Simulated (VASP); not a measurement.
A periodic (110) film of GaN (zinc blende) under uniaxial in-plane strain along [001], the other in-plane axis held fixed, normal axis and ions relaxed with LDA. Gaps from LDA in VASP (PAW), over mesh and path in the film cell's folded zone.

```tsv
strain (%)	gap (eV)
-1	1.938
+1	1.862
```

Question: Take the line through the two rows and predict the gap at +2 %.

Answer: The slope is -0.038 eV per cent, which gives 1.900 + (-0.038)(+2) = 1.82 eV. The run gave 1.79 eV, slightly below the line.

Runs of the series that failed, ran out of time, didn't relax or are held back are left out.

The compound is GaN in the zinc blende structure, a metastable form; wurtzite is the usual one.
